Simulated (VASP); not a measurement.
Output of a VASP run:

**OUTCAR**
```
 ion  position               nearest neighbor table
   1  0.667  0.333  0.751-   5 2.23   5 2.23   5 2.23   4 2.33   3 2.59   3 2.59   3 2.59   2 3.62
                             2 3.62   2 3.62   2 3.64   2 3.64   2 3.64
   2  0.333  0.667  0.249-   4 2.23   4 2.23   4 2.23   5 2.33   3 2.59   3 2.59   3 2.59   1 3.62
                             1 3.62   1 3.62   1 3.64   1 3.64   1 3.64
   3  0.000  0.000  0.000-   1 2.59   2 2.59   1 2.59   2 2.59   1 2.59   2 2.59
   4  0.667  0.333  0.354-   2 2.23   2 2.23   2 2.23   1 2.33
   5  0.333  0.667  0.646-   1 2.23   1 2.23   1 2.23   2 2.33
  LATTYP: Found a hexagonal cell.
 ALAT       =     3.7109483996
 C/A-ratio  =     1.5804443611
 Subroutine PRICEL returns:
 Original cell was already a primitive cell.
 Subroutine GETGRP returns: Found 12 space group operations
The static configuration has the point symmetry D_3d.
The dynamic configuration has the point symmetry D_3d.
 Subroutine INISYM returns: Found 12 space group operations
 Subroutine IBZKPT returns following result:
 Found     24 irreducible k-points:

 Following reciprocal coordinates:
            Coordinates               Weight
  0.000000  0.000000  0.000000      1.000000
  0.166667  0.000000  0.000000      6.000000
  0.333333  0.000000  0.000000      6.000000
  0.500000  0.000000  0.000000      3.000000
  0.166667  0.166667  0.000000      6.000000
  0.333333  0.166667  0.000000     12.000000
  0.333333  0.333333  0.000000      2.000000
  0.000000  0.000000  0.250000      2.000000
  0.166667  0.000000  0.250000      6.000000
  0.000000  0.166667  0.250000      6.000000
  0.333333  0.000000  0.250000      6.000000
  0.000000  0.333333  0.250000      6.000000
  0.500000  0.000000  0.250000      6.000000
  0.166667  0.166667  0.250000     12.000000
  0.333333  0.166667  0.250000     12.000000
 -0.166667  0.500000  0.250000     12.000000
  0.333333  0.333333  0.250000      4.000000
  0.000000  0.000000  0.500000      1.000000
  0.166667  0.000000  0.500000      6.000000
  0.333333  0.000000  0.500000      6.000000
  0.500000  0.000000  0.500000      3.000000
  0.166667  0.166667  0.500000      6.000000
  0.333333  0.166667  0.500000     12.000000
  0.333333  0.333333  0.500000      2.000000
   k-points           NKPTS =     24   k-points in BZ     NKDIM =     24   number of bands    NBANDS=     22
   number of dos      NEDOS =    301   number of ions     NIONS =      5
   total plane-waves  NPLWV =  37632
   dimension x,y,z NGX =    28 NGY =   28 NGZ =   48
   dimension x,y,z NGXF=    56 NGYF=   56 NGZF=   96
   ions per type =               2   3
   PREC   = accura    normal or accurate (medium, high low for compatibility)
   ISTART =      0    job   : 0-new  1-cont  2-samecut
   ICHARG =      2    charge: 1-file 2-atom 10-const
   ISPIN  =      1    spin polarized calculation?
   LNONCOLLINEAR =      F non collinear calculations
   LSORBIT =      F    spin-orbit coupling
   INIWAV =      1    electr: 0-lowe 1-rand  2-diag
   ENCUT  =  520.0 eV  38.22 Ry    6.18 a.u.   6.90  6.90 10.90*2*pi/ulx,y,z
   NELM   =    100;   NELMIN=  2; NELMDL= -5     # of ELM steps
   EDIFF  = 0.1E-05   stopping-criterion for ELM
   LREAL  =      F    real-space projection
   NLSPLINE    = F    spline interpolate recip. space projectors
   LMAXMIX     =    6 max onsite mixed and CHGCAR
   VOSKOWN=      0    Vosko Wilk Nusair interpolation
   EDIFFG = -.2E-01   stopping-criterion for IOM
   NSW    =     60    number of steps for IOM
   NBLOCK =      1;   KBLOCK =     60    inner block; outer block
   IBRION =      2    ionic relax: 0-MD 1-quasi-New 2-CG
   NFREE  =      1    steps in history (QN), initial steepest desc. (CG)
   ISIF   =      3    stress and relaxation
   ISYM   =      2    0-nonsym 1-usesym 2-fastsym
   TEIN   =    0.0    initial temperature
   TEBEG  =    0.0;   TEEND  =   0.0 temperature during run
   SMASS  =  -3.00    Nose mass-parameter (am)
   PSTRESS=    0.0 pullay stress
   NELECT =      36.0000    total number of electrons
   EFERMI =   0.00;   METHOD = LEGACY
   ISMEAR =     0;   SIGMA  =   0.05  broadening in eV -4-tet -1-fermi 0-gaus
...
```

### OSZICAR
```
       N       E                     dE             d eps       ncg     rms          rms(c)
DAV:   1     0.160357656421E+03    0.16036E+03   -0.18909E+04  1056   0.162E+03
DAV:   2    -0.989980577574E+02   -0.25936E+03   -0.25302E+03  1428   0.397E+02
DAV:   3    -0.112954473854E+03   -0.13956E+02   -0.13927E+02  1290   0.835E+01
DAV:   4    -0.113153041324E+03   -0.19857E+00   -0.19820E+00  1400   0.102E+01
DAV:   5    -0.113157123394E+03   -0.40821E-02   -0.40792E-02  1332   0.118E+00    0.450E+01
DAV:   6    -0.101532321392E+03    0.11625E+02   -0.27810E+01  1230   0.360E+01    0.359E+01
DAV:   7    -0.975796987063E+02    0.39526E+01   -0.35344E+00  1278   0.147E+01    0.141E+01
DAV:   8    -0.101194527153E+03   -0.36148E+01   -0.20425E+00  1230   0.119E+01    0.353E+00
DAV:   9    -0.976707269190E+02    0.35238E+01   -0.10762E+00  1140   0.830E+00    0.904E-01
DAV:  10    -0.983010044964E+02   -0.63028E+00   -0.41978E-01  1086   0.609E+00    0.581E-01
DAV:  11    -0.983121060887E+02   -0.11102E-01   -0.12838E-02  1334   0.111E+00    0.180E-01
DAV:  12    -0.983100286013E+02    0.20775E-02   -0.34680E-03  1260   0.544E-01    0.845E-02
DAV:  13    -0.983141314400E+02   -0.41028E-02   -0.63017E-03  1164   0.803E-01    0.806E-02
DAV:  14    -0.983159464015E+02   -0.18150E-02   -0.10933E-03  1242   0.374E-01    0.107E-01
DAV:  15    -0.983166553354E+02   -0.70893E-03   -0.30983E-04  1302   0.139E-01    0.282E-02
DAV:  16    -0.983169506187E+02   -0.29528E-03   -0.11561E-04  1278   0.118E-01    0.992E-03
DAV:  17    -0.983168714795E+02    0.79139E-04   -0.40096E-05  1254   0.684E-02    0.186E-02
DAV:  18    -0.983170006779E+02   -0.12920E-03   -0.34404E-05  1248   0.637E-02    0.455E-03
DAV:  19    -0.983169888551E+02    0.11823E-04   -0.12630E-06   960   0.141E-02    0.301E-03
DAV:  20    -0.983169938745E+02   -0.50194E-05   -0.26789E-07   840   0.586E-03    0.136E-03
DAV:  21    -0.983169927888E+02    0.10857E-05   -0.27000E-07   816   0.371E-03    0.851E-04
DAV:  22    -0.983169936030E+02   -0.81420E-06   -0.47077E-08   816   0.190E-03
   1 F= -.98316994E+02 E0= -.98316994E+02  d E =-.983170E+02
```

**OUTCAR**
```
------------------------ aborting loop because EDIFF is reached ----------------------------------------
  FORCE on cell =-STRESS in cart. coord.  units (eV):
  Direction    XX          YY          ZZ          XY          YZ          ZX
  --------------------------------------------------------------------------------------
  Total       -0.0310161     -0.0310161      0.0805569     -0.0000000      0.0000000     -0.0000000
  in kB       -0.7104483     -0.7104484      1.8452221     -0.0000000      0.0000000     -0.0000000
  external PRESSURE =       0.1414418 kB  Pullay stress =       0.0000000 kB
  volume of cell :       69.95
      direct lattice vectors                 reciprocal lattice vectors
     3.710948400  0.000000000  0.000000000     0.269472893  0.155580233  0.000000000
    -1.855474200  3.213775883  0.000000000     0.000000000  0.311160466  0.000000000
     0.000000000  0.000000000  5.864947473     0.000000000  0.000000000  0.170504511
 POSITION                                       TOTAL-FORCE (eV/Angst)
 -----------------------------------------------------------------------------------
      1.85548      1.07126      4.40528         0.000000     -0.000000      0.002962
     -0.00000      2.14252      1.45967        -0.000000      0.000000     -0.002962
      0.00000      0.00000      0.00000        -0.000000      0.000000     -0.000000
      1.85548      1.07126      2.07674         0.000000      0.000000      0.002120
     -0.00000      2.14252      3.78821        -0.000000     -0.000000     -0.002120
 -----------------------------------------------------------------------------------
    total drift:                                0.000000     -0.000000      0.000000
  FREE ENERGIE OF THE ION-ELECTRON SYSTEM (eV)
  ---------------------------------------------------
  free  energy   TOTEN  =       -98.3169936030 eV

  energy  without entropy=      -98.3169936030  energy(sigma->0) =      -98.31699360

 reached required accuracy - stopping structural energy minimisation
```
(Selected blocks of OUTCAR.)

File POSCAR:
```
Gd2O3
1
    3.7109483996     0.0000000000    -0.0000000000
   -1.8554741998     3.2137758831     0.0000000000
    0.0000000000     0.0000000000     5.8649474726
Gd O
2 3
Direct
  0.6666670000   0.3333330000   0.7511199641
  0.3333330000   0.6666670000   0.2488800359
  0.0000000000   0.0000000000   0.0000000000
  0.6666670000   0.3333330000   0.3540938775
  0.3333330000   0.6666670000   0.6459061225
```

Q: Reconstruct the remaining input files.

A: One answer among several that fit: the input of the run itself, r2SCAN meta-GGA, plane waves, VASP's PBE PAW potentials (set 64).

### KPOINTS
```
Automatic mesh
0
Gamma
6 6 4
0 0 0
```

### INCAR
```
SYSTEM = Gd2O3
PREC = Accurate
ENCUT = 520
EDIFF = 1E-6
NELM = 100
ALGO = Normal
LREAL = .FALSE.
LASPH = .TRUE.
ISMEAR = 0
SIGMA = 0.05
METAGGA = R2SCAN
LMIXTAU = .TRUE.
LMAXMIX = 6
LWAVE = .FALSE.
LCHARG = .FALSE.
IBRION = 2
ISIF = 3
NSW = 60
EDIFFG = -0.02
```

POTCAR, in this order: Gd_3 O (PBE.64 set). Program: vasp_std.

The 4f electrons are frozen in the core of the lanthanide potential, so 4f levels, which can set the real gap, and their magnetism are missing.

The structure comes from a computed database's Gd2O3 entry (P-3m1); how it stands against other phases isn't given here. It was relaxed first. The start is the result of an earlier pass.
